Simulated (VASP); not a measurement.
# BiN: structure and properties in VASP, part 2 of 4

Wanted: the relaxed cell of BiN and its properties. The cell is invented: it takes the structure of a Materials Project entry for GaN (space group 216 there), with some of its atoms replaced by other elements, volume scaled by an estimate. It may not be a known or stable phase.

VASP 6.6.1, plane waves and PAW; the level of theory is named at each step.

Still holding for the runs below: The k-mesh is coarse for a metal.

So far. Step 2 (Rough relaxation of the start cell): It ends with forces that vanish by symmetry and a pressure of -0.29 GPa. Step 3 (Relaxing cell and atoms (LDA)): It ends with forces that vanish by symmetry and a pressure of -0.02 GPa. The relaxed cell has a = 5.448 Å (conventional setting).

**4. Single point with fields (LDA)**

Level of this step: LDA; plane waves and PAW (Bi_d, N); invented cell (VASP).

A single point on the relaxed cell gives a clean self-consistent state, with density, ELF and potential written out.

The input, INCAR:

```
SYSTEM = BiN
PREC = Accurate
ENCUT = 520
EDIFF = 1E-06
NELM = 100
ISMEAR = 0
SIGMA = 0.05
LREAL = .FALSE.
ALGO = Normal
GGA = CA
NBANDS = 16
LORBIT = 11
LWAVE = .FALSE.
LCHARG = .TRUE.
ISIF = 2
LELF = .TRUE.
LVHAR = .TRUE.
```

The input, POSCAR:

```
BiN
1.0
    0.0000000000      2.7237523278      2.7237523278
    2.7237523278      0.0000000000      2.7237523278
    2.7237523278      2.7237523278      0.0000000000
Bi N
1 1
Direct
    0.0000000000      0.0000000000      0.0000000000
    0.2500000000      0.2500000000      0.2500000000
```

The input, KPOINTS:

```
Automatic mesh
0
Gamma
7 7 7
0 0 0
```

The projector-augmented-wave data sets are Bi_d and N (LDA family, release 64).

Launch:

```sh
mpirun -np 1 vasp_std
```

What it wrote:

```text
[... set-up lines as in an earlier step ...]
 entering main loop
       N       E                     dE             d eps       ncg     rms          rms(c)
DAV:   1     0.164385141086E+03    0.16439E+03   -0.10625E+04   648   0.146E+03
DAV:   2    -0.235743947452E+01   -0.16674E+03   -0.16214E+03   728   0.394E+02
DAV:   3    -0.142492690720E+02   -0.11892E+02   -0.11856E+02   776   0.104E+02
DAV:   4    -0.145131496528E+02   -0.26388E+00   -0.26383E+00   880   0.174E+01
DAV:   5    -0.145223928341E+02   -0.92432E-02   -0.92431E-02   880   0.275E+00    0.892E+00
DAV:   6    -0.125508514317E+02    0.19715E+01   -0.23907E+01   928   0.276E+01    0.569E+00
DAV:   7    -0.120195803006E+02    0.53127E+00   -0.37064E+00   744   0.906E+00    0.165E+00
DAV:   8    -0.119956014308E+02    0.23979E-01   -0.26629E-01   664   0.347E+00    0.335E-01
DAV:   9    -0.119961327649E+02   -0.53133E-03   -0.42040E-03   904   0.486E-01    0.195E-01
DAV:  10    -0.119960449602E+02    0.87805E-04   -0.26192E-04   792   0.155E-01    0.848E-02
DAV:  11    -0.119960035582E+02    0.41402E-04   -0.61237E-05   872   0.854E-02    0.962E-03
DAV:  12    -0.119960035571E+02    0.10955E-08   -0.74875E-06   880   0.277E-02
   1 F= -.11996004E+02 E0= -.11994777E+02  d E =-.245398E-02
```

Run time: 6.2 s. Hardware: 1 MPI rank of Intel Xeon 6975P-C (Granite Rapids), shared host; peak memory 0.15 GiB.

From OUTCAR (step 4):

```text
  LATTYP: Found a face centered cubic cell.
 ALAT       =     5.4475046556

The static configuration has the point symmetry T_d .

 Found     20 irreducible k-points:

   NELECT =      20.0000    total number of electrons

 E-fermi :   6.7444

 k-point     1 :       0.0000    0.0000    0.0000
  band No.  band energies     occupation
    ...
      6      -9.4629      2.00000
      7      -0.1842      2.00000
      8       4.4882      2.00000
      9       4.4882      2.00000
     10       4.4882      2.00000
     11       9.6882      0.00000
     12       9.6882      0.00000
     13       9.6882      0.00000
     14      13.0540      0.00000
     15      17.5580      0.00000
    ...

 k-point     2 :       0.1429    0.0000    0.0000
  band No.  band energies     occupation
    ...
      6      -9.2247      2.00000
      7      -0.7450      2.00000
      8       4.2920      2.00000
      9       4.2920      2.00000
     10       4.4316      2.00000
     11       8.9765      0.00000
     12       9.9256      0.00000
     13       9.9256      0.00000
     14      14.4664      0.00000
     15      16.8905      0.00000
    ...

  Total        0.0083310      0.0083310      0.0083310      0.0000000      0.0000000     -0.0000000
  in kB        0.3302727      0.3302727      0.3302727      0.0000000      0.0000000     -0.0000000
  external PRESSURE =       0.3302727 kB  Pullay stress =       0.0000000 kB

 POSITION                                       TOTAL-FORCE (eV/Angst)
 -----------------------------------------------------------------------------------
      0.00000      0.00000      0.00000         0.000000      0.000000      0.000000
      1.36188      1.36188      1.36188        -0.000000     -0.000000     -0.000000
 -----------------------------------------------------------------------------------
    total drift:                               -0.000000     -0.000000     -0.000000

  FREE ENERGIE OF THE ION-ELECTRON SYSTEM (eV)
  ---------------------------------------------------
  free  energy   TOTEN  =       -11.9960035571 eV

  energy  without entropy=      -11.9935495782  energy(sigma->0) =      -11.99477657

 total charge
# of ion       s       p       d       tot
------------------------------------------
    1        1.601   1.119   9.983  12.703
    2        1.319   2.218   0.000   3.537
--------------------------------------------------
tot          2.920   3.337   9.983  16.240

[... 7 parts as in an earlier step ...]

[... 5 further parts left out ...]
```

Numbers from this step:

```
SCF cycles   : 12
Fermi energy : 6.744 eV
pressure     : 0.03303 GPa
```

Valence electrons inside each PAW sphere by angular momentum. Sphere charges, by row:

```tsv
atom	s (e)	p (e)	d (e)	tot (e)
Bi1	1.601	1.119	9.983	12.7
N2	1.319	2.218	0	3.537
```

ELF in the ac plane of a cell with a along [110], b along [-110] and c along [001] of the cube at fractional y = 0.000, with atoms of Bi and N within 0.2 Å of it. It is the smooth field of the valence electrons, not physical close to the nuclei.

Ten even steps from '_' (0.02) to '@' (0.79), each cell a mean:
```
----**====++==--++++------**====++==--++++--
++++++==%%@@@@**==++++++++++==%%@@@@**==++++
++====##@@%%@@@@++==++++====##@@%%@@@@++==++
--::==@@@@==**@@**------::==@@@@==**@@**----
....==%%@@%%@@@@**::......==%%@@%%@@@@**::..
____--**%%@@@@##==..______--**%%@@@@##==..__
____..--==++++==::________..--==++++==::____
______....::::..____________....::::..______
__________..____________________..__________
____________________________________________
::....__________....::::....__________....::
====--::______..::--======--::______..::--==
****++==..__..--++********++==..__..--++****
--++##++::....--****==--++##++::....--****==
**--**==::::::--**++--**--**==::::::--**++--
```
Columns run along a (7.7 Å), rows up along c (5.4 Å), edges of the conventional cell, whose origin can differ from the input's. Atoms in or near the plane, at fractional coordinates: Bi at (0.50, 0.00), Bi at (0.00, 0.00), N at (0.75, 0.75), N at (0.25, 0.75).

Electrostatic potential energy in the ac plane of a cell with a along [110], b along [-110] and c along [001] of the cube at fractional y = 0.000, with atoms of Bi and N within 0.2 Å of it. With pseudopotentials it is smooth inside the atoms' cores, unlike the true potential.

Values in eV, 8 rows by 16 columns, each cell a mean:
```
-81 -50  -8  -1  -1  -3 -31 -76 -81 -50  -8  -1  -1  -3 -31 -76
-16  -6  -5 -36 -42 -14  -3 -13 -16  -6  -5 -36 -42 -14  -3 -13
  2   3  -1 -27 -33  -8   3   2   2   3  -1 -27 -33  -8   3   2
  4   4   3   2   1   3   3   4   4   4   3   2   1   3   3   4
  3   3   3   2   2   2   3   3   3   3   3   2   2   2   3   3
  1   1   2   2   2   2   2   1   1   1   2   2   2   2   2   1
-30 -13  -1   2   2   0  -7 -25 -30 -13  -1   2   2   0  -7 -25
-88 -59 -10   1   2  -4 -39 -84 -88 -59 -10   1   2  -4 -39 -84
```
Columns run along a (7.7 Å; values clipped at the 3rd and 97th percentile), rows up along c (5.4 Å), edges of the conventional cell, whose origin can differ from the input's. Atoms in or near the plane, at fractional coordinates: Bi at (0.50, 0.00), Bi at (0.00, 0.00), N at (0.75, 0.75), N at (0.25, 0.75).

Valence density in the ac plane of a cell with a along [110], b along [-110] and c along [001] of the cube at fractional y = 0.000, with atoms of Bi and N within 0.2 Å of it. It is the smooth field of the valence electrons, not physical close to the nuclei.

Ten steps, logarithmic in the rise over the least value, from '_' (0.02 × 1e0 e/Å³) to '@' (9.36 × 1e0 e/Å³), each cell a mean:
```
@@%%**--::::::--==##@@@@%%**--::::::--==##@@
##**==--==++======++####**==--==++======++##
====--==**####++----======--==**####++----==
::::::==######**--::::::::::==######**--::::
__..::==**####++--..____..::==**####++--..__
____..::==++==--::________..::==++==--::____
______..::::::::..__________..::::::::..____
________........______________........______
____________________________________________
____________________________________________
....______________........______________....
--::....________..::----::....________..::--
**++--::______..::==++**++--::______..::==++
%%##++--..__..::==**%%%%##++--..__..::==**%%
@@%%**--......::==##@@@@%%**--......::==##@@
```
Columns run along a (7.7 Å), rows up along c (5.4 Å), edges of the conventional cell, whose origin can differ from the input's. Atoms in or near the plane, at fractional coordinates: Bi at (0.50, 0.00), Bi at (0.00, 0.00), N at (0.75, 0.75), N at (0.25, 0.75).

In this run the pressure is 0.03 GPa, small enough to go on.

**5. Bands along the symmetry lines (LDA)**

Levels along the symmetry lines show where the bands peak and cross; KPOINTS_OPT computes them in the converged potential.

The input, INCAR:

```
SYSTEM = BiN
PREC = Accurate
ENCUT = 520
EDIFF = 1E-06
NELM = 100
ISMEAR = 0
SIGMA = 0.05
LREAL = .FALSE.
ALGO = Normal
GGA = CA
NBANDS = 22
LORBIT = 11
LWAVE = .FALSE.
LCHARG = .FALSE.
```

POSCAR is that of step 4.

KPOINTS is that of step 4.

The input, KPOINTS_OPT:

```
Line mode
16
Line-mode
Reciprocal
  0.00000000   0.00000000   0.00000000 GAMMA
  0.50000000   0.00000000   0.50000000 X

  0.50000000   0.00000000   0.50000000 X
  0.50000000   0.25000000   0.75000000 W

  0.50000000   0.25000000   0.75000000 W
  0.37500000   0.37500000   0.75000000 K

  0.37500000   0.37500000   0.75000000 K
  0.00000000   0.00000000   0.00000000 GAMMA

  0.00000000   0.00000000   0.00000000 GAMMA
  0.50000000   0.50000000   0.50000000 L

  0.50000000   0.50000000   0.50000000 L
  0.62500000   0.25000000   0.62500000 U

  0.62500000   0.25000000   0.62500000 U
  0.50000000   0.25000000   0.75000000 W

  0.50000000   0.25000000   0.75000000 W
  0.50000000   0.50000000   0.50000000 L

  0.50000000   0.50000000   0.50000000 L
  0.37500000   0.37500000   0.75000000 K

  0.62500000   0.25000000   0.62500000 U
  0.50000000   0.00000000   0.50000000 X
```

Launch:

```sh
mpirun -np 1 vasp_std
```

What it wrote:

```text
[... set-up lines as in an earlier step ...]
 entering main loop
       N       E                     dE             d eps       ncg     rms          rms(c)
DAV:   1     0.182783148085E+03    0.18278E+03   -0.98100E+03   894   0.104E+03
DAV:   2     0.227011691238E+01   -0.18051E+03   -0.16956E+03   936   0.340E+02
DAV:   3    -0.140920454107E+02   -0.16362E+02   -0.16221E+02  1056   0.920E+01
DAV:   4    -0.145080509007E+02   -0.41601E+00   -0.41577E+00  1056   0.152E+01
DAV:   5    -0.145223432359E+02   -0.14292E-01   -0.14292E-01  1238   0.273E+00    0.892E+00
DAV:   6    -0.125617378978E+02    0.19606E+01   -0.20672E+01  1326   0.201E+01    0.566E+00
DAV:   7    -0.120220025909E+02    0.53974E+00   -0.31944E+00  1136   0.645E+00    0.166E+00
DAV:   8    -0.119981197725E+02    0.23883E-01   -0.22986E-01  1018   0.226E+00    0.338E-01
DAV:   9    -0.119968075908E+02    0.13122E-02   -0.35795E-03  1138   0.336E-01    0.208E-01
DAV:  10    -0.119960169806E+02    0.79061E-03   -0.89936E-04  1048   0.198E-01    0.408E-02
DAV:  11    -0.119960043129E+02    0.12668E-04   -0.10590E-04  1414   0.491E-02    0.140E-02
DAV:  12    -0.119960049395E+02   -0.62656E-06   -0.22008E-05  1042   0.228E-02    0.129E-02
DAV:  13    -0.119960036706E+02    0.12689E-05   -0.29485E-06   758   0.673E-03    0.624E-03
DAV:  14    -0.119960034473E+02    0.22331E-06   -0.10463E-06   630   0.731E-03
   1 F= -.11996003E+02 E0= -.11994777E+02  d E =-.245370E-02
 Start KPOINTS_OPT (optional k-point list driver)
k-point batch [1-20\160]
       N       E                     dE             ncg
DAV:   1     0.728018227848E+03   -0.79971E+04      886
DAV:   2    -0.287017508104E+04   -0.35982E+04      960
DAV:   3    -0.320131443290E+04   -0.33114E+03     1016
DAV:   4    -0.321025950249E+04   -0.89451E+01     1106
DAV:   5    -0.321053481429E+04   -0.27531E+00     1172
DAV:   6    -0.321054302967E+04   -0.82154E-02     1228
DAV:   7    -0.321054315666E+04   -0.12699E-03     1176
DAV:   8    -0.321054315785E+04   -0.11858E-05      946
DAV:   9    -0.321054315799E+04   -0.14154E-06      686
[...]
k-point batch [141-160\160]
       N       E                     dE             ncg
DAV:   1     0.466538391470E+03   -0.15084E+05      916
DAV:   2    -0.297395548210E+04   -0.34405E+04      910
DAV:   3    -0.327681814357E+04   -0.30286E+03     1066
DAV:   4    -0.328502391656E+04   -0.82058E+01     1106
DAV:   5    -0.328528792884E+04   -0.26401E+00     1212
DAV:   6    -0.328529648476E+04   -0.85559E-02     1232
DAV:   7    -0.328529662924E+04   -0.14448E-03     1220
DAV:   8    -0.328529663039E+04   -0.11558E-05     1000
DAV:   9    -0.328529663050E+04   -0.10331E-06      722
```

Run time: 43 s. Hardware: 1 MPI rank; peak memory 0.16 GiB.

From OUTCAR (step 5):

```text
   k-points           NKPTS =     20   k-points in BZ     NKDIM =     20   number of bands    NBANDS=     22

   NELECT =      20.0000    total number of electrons

 E-fermi :   6.7449

 k-point     1 :       0.0000    0.0000    0.0000
  band No.  band energies     occupation
    ...
      6      -9.4626      2.00000
      7      -0.1838      2.00000
      8       4.4886      2.00000
      9       4.4886      2.00000
     10       4.4886      2.00000
     11       9.6883      0.00000
     12       9.6883      0.00000
     13       9.6883      0.00000
     14      13.0542      0.00000
     15      17.5582      0.00000
    ...

  Total        0.0050273      0.0050273      0.0050273      0.0000000      0.0000000      0.0000000
  in kB        0.1993033      0.1993033      0.1993033      0.0000000      0.0000000      0.0000000
  external PRESSURE =       0.1993033 kB  Pullay stress =       0.0000000 kB

  FREE ENERGIE OF THE ION-ELECTRON SYSTEM (eV)
  ---------------------------------------------------
  free  energy   TOTEN  =       -11.9960034473 eV

  energy  without entropy=      -11.9935497480  energy(sigma->0) =      -11.99477660

[... 9 parts as in an earlier step ...]

[... 8 further parts left out ...]
```

Spin-orbit coupling is off here; with elements this heavy it splits and shifts levels by tenths of an eV or more.

This step gave:

```yaml
scf_cycles: 14
bands: 22
fermi_energy: 6.745 eV
pressure: 0.01993 GPa
```

The electronic bands at the labelled points (eV, zero at the Fermi level; # counts the bands kept):

```tsv
point	#1	#2	#3	#4	#5	#6	#7	#8
Γ	-6.93	-2.26	-2.26	-2.26	2.94	2.94	2.94	6.31
0.53 of the way	-8.92	-3.61	-3.61	-0.96	0.14	4.42	4.42	6.26
X	-11.05	-4.42	-4.42	-1.00	-0.42	5.57	5.57	5.70
0.53 of the way	-11.02	-4.85	-4.70	0.00	0.12	4.23	5.39	6.27
W	-11.00	-5.12	-4.90	0.30	1.86	2.35	5.34	6.79
0.47 of the way	-10.95	-5.29	-4.49	-0.02	1.24	3.24	5.28	6.67
K	-10.92	-5.40	-4.04	-0.58	1.05	4.10	5.01	6.46
0.47 of the way	-9.13	-4.36	-2.84	-1.42	1.99	3.18	3.71	9.10
Γ	-6.93	-2.26	-2.26	-2.26	2.94	2.94	2.94	6.31
0.47 of the way	-8.29	-2.69	-2.69	-2.51	2.10	3.43	3.43	7.93
L	-10.34	-3.14	-3.14	-3.06	2.87	3.69	3.69	7.43
0.53 of the way	-10.50	-5.02	-3.54	-1.08	2.11	3.29	4.30	7.92
U	-10.92	-5.40	-4.04	-0.58	1.05	4.10	5.01	6.46
0.47 of the way	-10.95	-5.32	-4.41	-0.12	1.19	3.40	5.25	6.63
W	-11.00	-5.12	-4.90	0.30	1.86	2.35	5.34	6.79
0.53 of the way	-10.50	-4.99	-3.66	-0.95	2.29	2.89	4.46	8.00
L	-10.34	-3.14	-3.14	-3.06	2.87	3.69	3.69	7.43
0.47 of the way	-10.45	-4.84	-3.46	-1.27	2.29	3.26	4.18	8.12
K	-10.92	-5.40	-4.04	-0.58	1.05	4.10	5.01	6.46
jump to U	-10.92	-5.40	-4.04	-0.58	1.05	4.10	5.01	6.46
0.53 of the way	-11.03	-4.80	-4.33	-0.71	-0.10	5.10	5.43	5.89
X	-11.05	-4.42	-4.42	-1.00	-0.42	5.57	5.57	5.70
```

Of the projections kept (Bi, N), the largest for each band there; the rest of the weight can lie on other orbitals:

```tsv
point	#1	#2	#3	#4	#5	#6	#7	#8
Γ	Bi 0.52	N 0.82	N 0.82	N 0.82	Bi 0.95	Bi 0.95	Bi 0.95	Bi 0.98
X	Bi 0.92	N 0.59	N 0.59	Bi 0.81	N 0.68	Bi 0.51	Bi 0.51	N 0.78
W	Bi 0.93	Bi 0.51	N 0.57	N 0.79	N 0.68	Bi 0.80	N 0.71	Bi 0.97
K	Bi 0.89	Bi 0.50	N 0.62	N 0.54	N 0.64	N 0.55	Bi 0.58	Bi 0.67
Γ	Bi 0.52	N 0.82	N 0.82	N 0.82	Bi 0.95	Bi 0.95	Bi 0.95	Bi 0.98
L	Bi 0.75	N 0.70	N 0.70	Bi 0.56	N 0.80	Bi 0.81	Bi 0.81	Bi 0.73
```

The electronic bands as a text plot (rows in eV, shown from -8.0 to 5.7 only):

```
    5.4 |      *********                        ****          ***
    4.8 |     *    *    ***                   **    *       ** *
    4.3 |    *             **               ** *     **    *  *
    3.7 |  **       *   **   ***      ****** ** *      **** **
    3.1 |**            *  *  * *******   ****        **** **
    2.5 |*           **    **   ** **  **  **    ******* **
    2.0 | *           *   *  ***     **      *    ***      *
    1.4 |  *         * * *                    * **          **
    0.8 |   *       *   *                      *              *
    0.3 |    *      ***                          ***
   -0.3 |     ******   **                      **   *        * **
   -0.9 |    ******      ****                **      *     ** ***
   -1.4 |   *                *              *         *   *
   -2.0 |***                  ******       *           * *
   -2.6 | **                 ****  *****  *
   -3.2 |   *              **  *       *****          *****
   -3.7 |    **          **   *             ***      *   * ***
   -4.3 |      ****    **    *             *   **  **  *  *   ***
   -4.9 |          ****     *               *    **  **    *   *
   -5.4 |              *****                 ***** **       ***
   -6.0 |
   -6.6 |
   -7.1 |**                     *****
   -7.7 |  *                   *     *
         Γ       X    W  K        Γ      L     U  W     L   K|U X
```

There is no gap at this level.

[end of part 2 of 4]

[Lines on the potential files, build, host, timing and source positions are cut from VASP's logs without a mark.]

[Logs are printed without paths, hosts, clocks, repeated set-up lines and the standing remarks that a program may print on its own settings, such as how far it seeks lower states.]

[Hosts, paths, dates, database ids (printed as entryN), source tags and the programs' standing remarks are cut or masked in the printed files.]

[A measured line is paired with the nearest computed mode of its activity, which favours agreement.]

[In band tables of VASP the shares of atoms and orbitals are scaled to a sum of 1 inside the atoms' spheres.]
